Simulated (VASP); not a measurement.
# CeFe5 (F-43m) in VASP: single point with PBE

Aim: the single point of CeFe5 with PBE.

All numbers are computed with VASP 6.6.1; they aren't measurements. Logs are shortened: lines on timing, memory, paths and dates and some standing lists are left out, and cuts for length are marked.

**1. The cell of the first run**

The structure is cubic, space group F-43m (No. 216). The conventional cell has a = 6.736 Å, b = 6.736 Å, c = 6.736 Å, α = 90.00°, β = 90.00°, γ = 90.00°. Within 3.7 Å of Ce (site symmetry -43m) lie 16 Fe at 2.79 to 2.92 Å. Within 3.1 Å of Fe (site symmetry 3m) lie 9 Fe at 2.38 to 2.79 Å and 3 Ce at 2.79 Å. Within 3.7 Å of Fe (site symmetry -43m) lie 12 Fe at 2.79 Å and 4 Ce at 2.92 Å.

**2. Single point, PBE**

The input, INCAR:

```
SYSTEM = CeFe5
PREC = Accurate
ENCUT = 520
EDIFF = 1E-6
ISMEAR = 0
SIGMA = 0.0949
LREAL = .False.
LASPH = .True.
NELM = 100
ALGO = Normal
ISIF = 2
LWAVE = .False.
LCHARG = .True.
GGA = PE
LELF = .True.
LVHAR = .True.
NBANDS = 35
```

The input, KPOINTS:

```
Automatic mesh
0
Gamma
  6 6 6
  0 0 0
```

The input, POSCAR:

```
CeFe5
1.0
    0.0000000000      3.3680052000      3.3680052000
    3.3680052000      0.0000000000      3.3680052000
    3.3680052000      3.3680052000      0.0000000000
Ce Fe
1 5
Direct
    0.0000000000      0.0000000000      0.0000000000
    0.6250000000      0.6250000000      0.6250000000
    0.1250000000      0.6250000000      0.6250000000
    0.6250000000      0.6250000000      0.1250000000
    0.6250000000      0.1250000000      0.6250000000
    0.2500000000      0.2500000000      0.2500000000
```

Potentials or basis: VASP PAW PBE potentials, release 64 (Ce, Fe).

Started as:

```sh
> cat potpaw_PBE.64/Ce/POTCAR potpaw_PBE.64/Fe/POTCAR > POTCAR
> mpirun -np 1 vasp_std > vasp.out
```

OUTCAR:

```text
SYSTEM = CeFe5
   PREC = Accurate
   ENCUT = 520
   EDIFF = 1E-6
   ISMEAR = 0
   LREAL = .False.
   LASPH = .True.
   NELM = 100
   ISIF = 2
   GGA = PE

 ion  position               nearest neighbor table
   1  0.000  0.000  0.000-   2 2.79   4 2.79   5 2.79   2 2.79   3 2.79   4 2.79   3 2.79   5 2.79
                             2 2.79   3 2.79   4 2.79   5 2.79   6 2.92   6 2.92   6 2.92   6 2.92
   2  0.625  0.625  0.625-   3 2.38   4 2.38   5 2.38   4 2.38   5 2.38   3 2.38   1 2.79   6 2.79
                             1 2.79   6 2.79   1 2.79   6 2.79
   3  0.125  0.625  0.625-   2 2.38   4 2.38   5 2.38   2 2.38   4 2.38   5 2.38   6 2.79   1 2.79
                             6 2.79   1 2.79   6 2.79   1 2.79
   4  0.625  0.625  0.125-   2 2.38   2 2.38   3 2.38   5 2.38   5 2.38   3 2.38   1 2.79   6 2.79
                             1 2.79   6 2.79   6 2.79   1 2.79
   5  0.625  0.125  0.625-   2 2.38   4 2.38   2 2.38   3 2.38   4 2.38   3 2.38   1 2.79   6 2.79
                             1 2.79   6 2.79   6 2.79   1 2.79
   6  0.250  0.250  0.250-   3 2.79   5 2.79   2 2.79   3 2.79   4 2.79   2 2.79   4 2.79   5 2.79
                             3 2.79   4 2.79   5 2.79   2 2.79   1 2.92   1 2.92   1 2.92   1 2.92

  LATTYP: Found a face centered cubic cell.
 ALAT       =     6.7360104000

  Lattice vectors:

 A1 = (   0.0000000000,   3.3680052000,   3.3680052000)
 A2 = (   3.3680052000,   0.0000000000,   3.3680052000)
 A3 = (   3.3680052000,   3.3680052000,   0.0000000000)

Analysis of symmetry for initial positions (statically):
=====================================================================
 Subroutine PRICEL returns:
 Original cell was already a primitive cell.

 Routine SETGRP: Setting up the symmetry group for a
 face centered cubic supercell.

 Subroutine GETGRP returns: Found 24 space group operations
 (whereof 24 operations were pure point group operations)
 out of a pool of 48 trial point group operations.

The static configuration has the point symmetry T_d .

Analysis of symmetry for dynamics (positions and initial velocities):
=====================================================================
 Subroutine PRICEL returns:
 Original cell was already a primitive cell.

 Routine SETGRP: Setting up the symmetry group for a
 face centered cubic supercell.

 Subroutine GETGRP returns: Found 24 space group operations
 (whereof 24 operations were pure point group operations)
 out of a pool of 48 trial point group operations.

The dynamic configuration has the point symmetry T_d .

 Subroutine INISYM returns: Found 24 space group operations
 (whereof 24 operations are pure point group operations),
[... 100 lines left out ...]
   NFREE  =      0    steps in history (QN), initial steepest desc. (CG)
   ISIF   =      2    stress and relaxation
   ISYM   =      2    0-nonsym 1-usesym 2-fastsym
   POTIM  = 0.5000    time-step for ionic-motion
   TEBEG  =    0.0;   TEEND  =   0.0 temperature during run
   PSTRESS=    0.0 pullay stress
   NELECT =      52.0000    total number of electrons
   NUPDOWN=      -1.0000    fix difference up-down
   EMIN   =  10.00;   EMAX   =-10.00  energy-range for DOS
   EFERMI =   0.00;   METHOD = LEGACY
   ISMEAR =     0;   SIGMA  =   0.09  broadening in eV -4-tet -1-fermi 0-gaus
   EFERMI_NEDOS =   21; number of points for ismear=-14 and -15
   IALGO  =     38    algorithm
   IMIX   =      4    mixing-type and parameters
     AMIX     =   0.40;   BMIX     =  1.00
     AMIX_MAG =   1.60;   BMIX_MAG =  1.00
  volume/ion in A,a.u.               =      12.73        85.94
  Fermi-wavevector in a.u.,A,eV,Ry     =   1.439991  2.721189 28.212699  2.073575
  Thomas-Fermi vector in A             =   2.558785
   LORBIT       =      0    0 simple, 1 ext, 2 COOP (PROOUT), +10 PAW based schemes
   GGA     = PE    functional components
   LHFCALC =     F    Hartree Fock is set to
   AEXX    =    0.0000 exact exchange contribution
   IVDW    =     0    specifies the selected vdW correction
   LEPSILON=     F    determine dielectric tensor
   LRPA    =     F    only Hartree local field effects (RPA)
 non-spin polarized calculation
 Gauss-broadening in eV      SIGMA  =   0.09
  energy-cutoff  :      520.00
  volume of cell :       76.41
 maximum number of plane-waves:      2085
   NGX = 17   NGY = 17   NGZ = 17

 number of electron      51.9999963 magnetization

 Free energy of the ion-electron system (eV)
  ---------------------------------------------------
  ext. energy  EPLUGINS =         0.00000000
  ---------------------------------------------------
  free energy    TOTEN  =       -44.71851630 eV

  energy without entropy =      -44.64731780  energy(sigma->0) =      -44.68291705

 E-fermi :   7.5484     XC(G=0): -13.0549

 val. band max:        7.5463742944   @ k =  -0.3333   0.3333   0.0000
 cond. band min:       7.5578688092   @ k =   0.5000   0.0000   0.0000
 fundamental gap:      0.0114945148
 Fermi energy:         7.5483582311

 k-point     1 :       0.0000    0.0000    0.0000
  band No.  band energies     occupation
      1     -26.0174      2.00000
      2      -9.0943      2.00000
      3      -9.0943      2.00000
      4      -9.0943      2.00000
      5       0.3658      2.00000
      6       3.1095      2.00000
[... 597 lines left out ...]
     34       8.9010      0.00000
     35       8.9037      0.00000

------------------------ aborting loop because EDIFF is reached ----------------------------------------

  FORCE on cell =-STRESS in cart. coord.  units (eV):
  Direction    XX          YY          ZZ          XY          YZ          ZX
  --------------------------------------------------------------------------------------
  -------------------------------------------------------------------------------------
  Total        2.6230572      2.6230572      2.6230572      0.0000000      0.0000000      0.0000000
  in kB       55.0009363     55.0009363     55.0009363      0.0000000      0.0000000      0.0000000
  external PRESSURE =      55.0009363 kB  Pullay stress =       0.0000000 kB

 VOLUME and BASIS-vectors are now :
 -----------------------------------------------------------------------------
  energy-cutoff  :      520.00
  volume of cell :       76.41
      direct lattice vectors                 reciprocal lattice vectors
     0.000000000  3.368005200  3.368005200    -0.148455828  0.148455828  0.148455828
     3.368005200  0.000000000  3.368005200     0.148455828 -0.148455828  0.148455828
     3.368005200  3.368005200  0.000000000     0.148455828  0.148455828 -0.148455828

 POSITION                                       TOTAL-FORCE (eV/Angst)
 -----------------------------------------------------------------------------------
      0.00000      0.00000      0.00000        -0.000000      0.000000     -0.000000
      4.21001      4.21001      4.21001        -0.297850     -0.297850     -0.297850
      4.21001      2.52600      2.52600        -0.297850      0.297850      0.297850
      2.52600      2.52600      4.21001         0.297850      0.297850     -0.297850
      2.52600      4.21001      2.52600         0.297850     -0.297850      0.297850
      1.68400      1.68400      1.68400         0.000000      0.000000     -0.000000
 -----------------------------------------------------------------------------------
    total drift:                                0.000000      0.000000      0.000000

  FREE ENERGIE OF THE ION-ELECTRON SYSTEM (eV)
  ---------------------------------------------------
  free  energy   TOTEN  =       -44.7185163033 eV

  energy  without entropy=      -44.6473177950  energy(sigma->0) =      -44.68291705
```

OSZICAR:

```text
N       E                     dE             d eps       ncg     rms          rms(c)
DAV:   1     0.427636739292E+03    0.42764E+03   -0.21694E+04  1120   0.203E+03
DAV:   2     0.127761004143E+02   -0.41486E+03   -0.39832E+03  1264   0.411E+02
DAV:   3    -0.528160140535E+02   -0.65592E+02   -0.60932E+02  1599   0.178E+02
DAV:   4    -0.587820057309E+02   -0.59660E+01   -0.55998E+01  1960   0.506E+01
[... 29 lines left out ...]
DAV:  34    -0.447185212168E+02    0.77984E-04   -0.29159E-04  1786   0.123E-01    0.551E-02
DAV:  35    -0.447185188628E+02    0.23540E-05   -0.10407E-04  2029   0.674E-02    0.369E-02
DAV:  36    -0.447185177825E+02    0.10803E-05   -0.59991E-06  1581   0.196E-02    0.250E-02
DAV:  37    -0.447185164858E+02    0.12967E-05   -0.49141E-06  1309   0.173E-02    0.121E-02
DAV:  38    -0.447185163033E+02    0.18255E-06   -0.16484E-06  1133   0.912E-03
   1 F= -.44718516E+02 E0= -.44682917E+02  d E =-.711985E-01
```

It took 2.9 min on 1 thread of Intel Xeon Platinum 8488C (Sapphire Rapids), shared host; peak memory 0.23 GiB.

Results:

| Item | Value |
| --- | --- |
| Free energy | -44.7185 eV |
| Pressure | 5.5 GPa |
| Band gap on the k mesh | zero (bands 26 and 27 overlap by 0.17 eV) |

Caveat: the cell stands under pressure; spin-orbit coupling is left out, which moves the levels of the heavy elements; the run has no spin polarisation; semilocal functionals describe open f shells poorly, which spoils levels, moments and volumes. Spin polarisation is off, so any magnetic state and its effect on volume and gap are missing.
